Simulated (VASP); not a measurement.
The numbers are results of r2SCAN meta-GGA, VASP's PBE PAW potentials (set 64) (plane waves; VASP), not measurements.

Input for VASP

POSCAR:
```
Y2SO2
1
    3.7603275152    -0.0000000000     0.0000000000
   -1.8801637576     3.2565387127     0.0000000000
   -0.0000000000     0.0000000000     6.5365941823
Y S O
2 1 2
Direct
  0.6666670000   0.3333330000   0.7176910148
  0.3333330000   0.6666670000   0.2823089852
  0.0000000000   1.0000000000   1.0000000000
  0.3333330000   0.6666670000   0.6295737992
  0.6666670000   0.3333330000   0.3704262008
```

### INCAR
```
SYSTEM=Y2SO2
PREC=Accurate; ENCUT=520; LREAL=.FALSE.
LASPH=.TRUE.
EDIFF=1E-6; NELM=100; ALGO=Normal
LMAXMIX=4; LMIXTAU=.TRUE.
ISMEAR=0; SIGMA=0.05
METAGGA=R2SCAN
IBRION=2; NSW=60; ISIF=3
EDIFFG=-0.02
LWAVE=.FALSE.; LCHARG=.FALSE.
```

### KPOINTS
```
Automatic
0
G
  6 6 3
0 0 0
```

POTCAR, in this order: Y_sv S O (PBE.64 set). Program: vasp_std.

Output

### OSZICAR
```
       N       E                     dE             d eps       ncg     rms          rms(c)
DAV:   1     0.215150849837E+03    0.21515E+03   -0.21805E+04   816   0.167E+03
DAV:   2    -0.754038270866E+02   -0.29055E+03   -0.28505E+03  1016   0.384E+02
DAV:   3    -0.955768353692E+02   -0.20173E+02   -0.20137E+02  1376   0.877E+01
DAV:   4    -0.963959307360E+02   -0.81910E+00   -0.81880E+00  1208   0.155E+01
DAV:   5    -0.964168662832E+02   -0.20936E-01   -0.20935E-01  1208   0.213E+00    0.493E+01
DAV:   6    -0.825867326113E+02    0.13830E+02   -0.23846E+01   960   0.329E+01    0.425E+01
DAV:   7    -0.772628920794E+02    0.53238E+01   -0.42194E+00  1032   0.155E+01    0.170E+01
DAV:   8    -0.816378167615E+02   -0.43749E+01   -0.27027E+00   984   0.120E+01    0.938E+00
DAV:   9    -0.780347144737E+02    0.36031E+01   -0.10685E+00   872   0.843E+00    0.125E+00
DAV:  10    -0.784402705397E+02   -0.40556E+00   -0.58403E-01  1008   0.596E+00    0.144E+00
DAV:  11    -0.781320541629E+02    0.30822E+00   -0.20809E-01   880   0.441E+00    0.138E+00
DAV:  12    -0.782019675932E+02   -0.69913E-01   -0.27821E-02  1008   0.151E+00    0.258E-01
DAV:  13    -0.782046111195E+02   -0.26435E-02   -0.16717E-02   952   0.128E+00    0.450E-01
DAV:  14    -0.782132509745E+02   -0.86399E-02   -0.34887E-03  1032   0.550E-01    0.186E-01
DAV:  15    -0.782141707306E+02   -0.91976E-03   -0.96398E-04  1040   0.324E-01    0.118E-01
DAV:  16    -0.782142362407E+02   -0.65510E-04   -0.13589E-04  1176   0.908E-02    0.246E-02
DAV:  17    -0.782144437041E+02   -0.20746E-03   -0.70396E-05  1000   0.813E-02    0.192E-02
DAV:  18    -0.782145285059E+02   -0.84802E-04   -0.43698E-05   952   0.714E-02    0.875E-03
DAV:  19    -0.782146209530E+02   -0.92447E-04   -0.56250E-05   944   0.738E-02    0.101E-02
DAV:  20    -0.782146245668E+02   -0.36138E-05   -0.27059E-06   920   0.153E-02    0.328E-03
DAV:  21    -0.782146255585E+02   -0.99169E-06   -0.15700E-07   736   0.363E-03
   1 F= -.78214626E+02 E0= -.78214626E+02  d E =-.782146E+02
       N       E                     dE             d eps       ncg     rms          rms(c)
DAV:   1    -0.786985245226E+02   -0.48390E+00   -0.13343E+01   848   0.275E+01    0.836E+00
DAV:   2    -0.783465899199E+02    0.35193E+00   -0.25550E+00  1096   0.979E+00    0.338E+00
DAV:   3    -0.782274404420E+02    0.11915E+00   -0.31790E-01  1312   0.340E+00    0.221E+00
DAV:   4    -0.782016227564E+02    0.25818E-01   -0.10237E-01  1224   0.223E+00    0.215E+00
DAV:   5    -0.781225907287E+02    0.79032E-01   -0.11590E-01  1096   0.307E+00    0.554E-01
DAV:   6    -0.782085366101E+02   -0.85946E-01   -0.86339E-02   832   0.302E+00    0.407E-01
DAV:   7    -0.782109418668E+02   -0.24053E-02   -0.53214E-03  1016   0.746E-01    0.121E-01
DAV:   8    -0.782114504131E+02   -0.50855E-03   -0.79312E-04  1248   0.241E-01    0.925E-02
DAV:   9    -0.782113816991E+02    0.68714E-04   -0.34341E-04  1120   0.193E-01    0.360E-02
DAV:  10    -0.782111802990E+02    0.20140E-03   -0.29165E-04  1320   0.155E-01    0.352E-02
DAV:  11    -0.782113702404E+02   -0.18994E-03   -0.20542E-04  1176   0.125E-01    0.912E-03
DAV:  12    -0.782113699787E+02    0.26174E-06   -0.16431E-05  1120   0.283E-02    0.554E-03
DAV:  13    -0.782113701909E+02   -0.21223E-06   -0.18735E-07   712   0.332E-03
   2 F= -.78211370E+02 E0= -.78211370E+02  d E =0.325537E-02
       N       E                     dE             d eps       ncg     rms          rms(c)
DAV:   1    -0.783802735841E+02   -0.16890E+00   -0.36849E+00   856   0.145E+01    0.432E+00
DAV:   2    -0.782664369318E+02    0.11384E+00   -0.67935E-01  1008   0.528E+00    0.168E+00
DAV:   3    -0.782414067552E+02    0.25030E-01   -0.75429E-02  1280   0.181E+00    0.114E+00
DAV:   4    -0.782354354499E+02    0.59713E-02   -0.22907E-02  1264   0.110E+00    0.107E+00
DAV:   5    -0.782324379961E+02    0.29975E-02   -0.25336E-02  1168   0.128E+00    0.207E-01
DAV:   6    -0.782370698023E+02   -0.46318E-02   -0.11506E-02   816   0.118E+00    0.110E-01
DAV:   7    -0.782370004136E+02    0.69389E-04   -0.25761E-03   832   0.546E-01    0.825E-02
DAV:   8    -0.782375452691E+02   -0.54486E-03   -0.51681E-04  1056   0.242E-01    0.537E-02
DAV:   9    -0.782376130610E+02   -0.67792E-04   -0.12997E-04   920   0.102E-01    0.275E-02
DAV:  10    -0.782376270676E+02   -0.14007E-04   -0.98064E-05   904   0.102E-01    0.949E-03
DAV:  11    -0.782376318981E+02   -0.48304E-05   -0.12611E-05  1024   0.338E-02    0.648E-03
DAV:  12    -0.782376320755E+02   -0.17744E-06   -0.37707E-07   720   0.560E-03
   3 F= -.78237632E+02 E0= -.78237632E+02  d E =-.230065E-01
       N       E                     dE             d eps       ncg     rms          rms(c)
DAV:   1    -0.782376739840E+02   -0.42086E-04   -0.12338E-03   864   0.265E-01    0.803E-02
DAV:   2    -0.782376383263E+02    0.35658E-04   -0.22972E-04  1048   0.967E-02    0.320E-02
DAV:   3    -0.782376264030E+02    0.11923E-04   -0.25991E-05  1288   0.330E-02    0.213E-02
DAV:   4    -0.782376252919E+02    0.11111E-05   -0.84685E-06  1184   0.208E-02    0.202E-02
DAV:   5    -0.782376199889E+02    0.53030E-05   -0.85545E-06  1048   0.235E-02    0.399E-03
DAV:   6    -0.782376272860E+02   -0.72971E-05   -0.47969E-06   728   0.234E-02    0.215E-03
DAV:   7    -0.782376259509E+02    0.13351E-05   -0.92023E-07   592   0.954E-03    0.122E-03
DAV:   8    -0.782376268179E+02   -0.86701E-06   -0.13034E-07   488   0.376E-03
   4 F= -.78237627E+02 E0= -.78237627E+02  d E =-.230013E-01
       N       E                     dE             d eps       ncg     rms          rms(c)
DAV:   1    -0.782377970780E+02   -0.17113E-03   -0.10289E-01   816   0.242E+00    0.200E-01
DAV:   2    -0.782381221396E+02   -0.32506E-03   -0.73420E-03  1064   0.573E-01    0.143E-01
DAV:   3    -0.782382246423E+02   -0.10250E-03   -0.49710E-04  1056   0.151E-01    0.741E-02
DAV:   4    -0.782382029406E+02    0.21702E-04   -0.88490E-05  1304   0.710E-02    0.373E-02
DAV:   5    -0.782382100997E+02   -0.71592E-05   -0.20460E-05  1304   0.313E-02    0.233E-02
DAV:   6    -0.782381993545E+02    0.10745E-04   -0.66630E-06  1016   0.259E-02    0.720E-03
DAV:   7    -0.782382103675E+02   -0.11013E-04   -0.45305E-06   776   0.226E-02    0.647E-03
DAV:   8    -0.782382085518E+02    0.18157E-05   -0.10164E-06   712   0.836E-03    0.215E-03
DAV:   9    -0.782382088065E+02   -0.25467E-06   -0.23079E-07   560   0.383E-03
   5 F= -.78238209E+02 E0= -.78238209E+02  d E =-.581989E-03
```

### OUTCAR
```
------------------------ aborting loop because EDIFF is reached ----------------------------------------
  FORCE on cell =-STRESS in cart. coord.  units (eV):
  Direction    XX          YY          ZZ          XY          YZ          ZX
  --------------------------------------------------------------------------------------
  Total        0.0187079      0.0187079      0.0436491      0.0000000      0.0000000      0.0000000
  in kB        0.3649137      0.3649136      0.8514152      0.0000000      0.0000000      0.0000000
  external PRESSURE =       0.5270809 kB  Pullay stress =       0.0000000 kB
  volume of cell :       82.14
      direct lattice vectors                 reciprocal lattice vectors
     3.791929713  0.000000000  0.000000000     0.263717968  0.152257661 -0.000000000
    -1.895964857  3.283907008 -0.000000000     0.000000000  0.304515322 -0.000000000
     0.000000000  0.000000000  6.596199827     0.000000000  0.000000000  0.151602442
 POSITION                                       TOTAL-FORCE (eV/Angst)
 -----------------------------------------------------------------------------------
      1.89597      1.09463      4.73173        -0.000000     -0.000000     -0.007400
     -0.00000      2.18927      1.86447         0.000000      0.000000      0.007400
      0.00000      0.00000      0.00000         0.000000     -0.000000     -0.000000
     -0.00000      2.18927      4.15328        -0.000000      0.000000     -0.019300
      1.89597      1.09463      2.44292         0.000000     -0.000000      0.019300
 -----------------------------------------------------------------------------------
    total drift:                                0.000000     -0.000000      0.000000
  FREE ENERGIE OF THE ION-ELECTRON SYSTEM (eV)
  ---------------------------------------------------
  free  energy   TOTEN  =       -78.2382088065 eV

  energy  without entropy=      -78.2382088065  energy(sigma->0) =      -78.23820881

 reached required accuracy - stopping structural energy minimisation
```
(Selected blocks of OUTCAR.)

CONTCAR:
```
Y2SO2
   1.00000000000000
     3.7919297134605112    0.0000000000000000    0.0000000000000000
    -1.8959648567302556    3.2839070080604813   -0.0000000000000000
     0.0000000000000000    0.0000000000000000    6.5961998266129989
  Y               S               O
     2     1     2
Direct
     0.6666669999999968    0.3333330000000032    0.7173418166236937
     0.3333330000000032    0.6666669999999968    0.2826581833763065
     0.0000000000000000    0.0000000000000000    0.0000000000000000
     0.3333330000000032    0.6666669999999968    0.6296467467457242
     0.6666669999999968    0.3333330000000032    0.3703532532542759
```

Energy and stress use the plane-wave basis of the starting cell.

The structure comes from a computed database's Y2SO2 entry (P-3m1); how it stands against other phases isn't given here. This run relaxes it. Symmetry was kept, so distortions that lower it aren't found. The start is the result of an earlier pass.
